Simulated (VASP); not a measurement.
Level of theory: PBE GGA, VASP's PBE PAW potentials (set 64) (plane waves; VASP 6.6.1).

The input files of a VASP run:

KPOINTS:
```
Automatic mesh
0
Gamma
9 9 9
0 0 0
```

### INCAR
```
SYSTEM = Yb
PREC = Accurate
ENCUT = 400
EDIFF = 1E-7
NELM = 100
ALGO = Normal
LREAL = .FALSE.
LASPH = .TRUE.
ISMEAR = -5
GGA = PE
LMAXMIX = 6
LWAVE = .FALSE.
LCHARG = .TRUE.
LORBIT = 11
NEDOS = 601
ISIF = 2
```

File POSCAR:
```
Yb
1.0
  0.0000000000   2.7114732558   2.7114732558
  2.7114732558   0.0000000000   2.7114732558
  2.7114732558   2.7114732558   0.0000000000
Yb
1
direct
  0.0000000000   0.0000000000   0.0000000000
```

POTCAR, in this order: Yb_2 (PBE.64 set). Program: vasp_std.

Output of the run:

OSZICAR:
```
       N       E                     dE             d eps       ncg     rms          rms(c)
DAV:   1     0.177097989474E+01    0.17710E+01   -0.39257E+03   632   0.721E+02
DAV:   2    -0.142801980189E+01   -0.31990E+01   -0.31625E+01   704   0.421E+01
DAV:   3    -0.145064026732E+01   -0.22620E-01   -0.22620E-01   776   0.400E+00
DAV:   4    -0.145069069083E+01   -0.50424E-04   -0.50424E-04   816   0.159E-01
DAV:   5    -0.145069075501E+01   -0.64179E-07   -0.64179E-07   712   0.380E-03    0.773E+00
DAV:   6    -0.145927649352E+01   -0.85857E-02   -0.10990E-03   704   0.307E-01    0.464E+00
DAV:   7    -0.146426113818E+01   -0.49846E-02   -0.23596E-03   664   0.477E-01    0.498E-02
DAV:   8    -0.146427167276E+01   -0.10535E-04   -0.51169E-05   656   0.698E-02    0.139E-02
DAV:   9    -0.146427413653E+01   -0.24638E-05   -0.63102E-06   720   0.249E-02    0.326E-03
DAV:  10    -0.146427326439E+01    0.87214E-06   -0.20343E-06   640   0.113E-02    0.289E-03
DAV:  11    -0.146427332369E+01   -0.59300E-07   -0.70038E-08   440   0.236E-03
   1 F= -.14642733E+01 E0= -.14642733E+01  d E =0.000000E+00
```

OUTCAR:
```
------------------------ aborting loop because EDIFF is reached ----------------------------------------
  FORCE on cell =-STRESS in cart. coord.  units (eV):
  Direction    XX          YY          ZZ          XY          YZ          ZX
  --------------------------------------------------------------------------------------
  Total        0.0186101      0.0186101      0.0186101     -0.0000000      0.0000000     -0.0000000
  in kB        0.7478471      0.7478471      0.7478471     -0.0000000      0.0000000     -0.0000000
  external PRESSURE =       0.7478471 kB  Pullay stress =       0.0000000 kB
  volume of cell :       39.87
      direct lattice vectors                 reciprocal lattice vectors
     0.000000000  2.711473256  2.711473256    -0.184401598  0.184401598  0.184401598
     2.711473256  0.000000000  2.711473256     0.184401598 -0.184401598  0.184401598
     2.711473256  2.711473256  0.000000000     0.184401598  0.184401598 -0.184401598
 POSITION                                       TOTAL-FORCE (eV/Angst)
 -----------------------------------------------------------------------------------
      0.00000      0.00000      0.00000        -0.000000      0.000000      0.000000
 -----------------------------------------------------------------------------------
    total drift:                               -0.000000     -0.000000     -0.000000
  FREE ENERGIE OF THE ION-ELECTRON SYSTEM (eV)
  ---------------------------------------------------
  free  energy   TOTEN  =        -1.4642733237 eV

  energy  without entropy=       -1.4642733237  energy(sigma->0) =       -1.46427332

 total charge

# of ion       s       p       d       tot
------------------------------------------
    1        0.480   6.252   0.291   7.023
```
(Selected blocks of OUTCAR.)

The potential is for divalent Yb: the filled 4f shell, which carries no moment, is frozen in the core, so the 4f levels are missing from the bands.

The compound is Yb in the fcc structure. It was relaxed first.
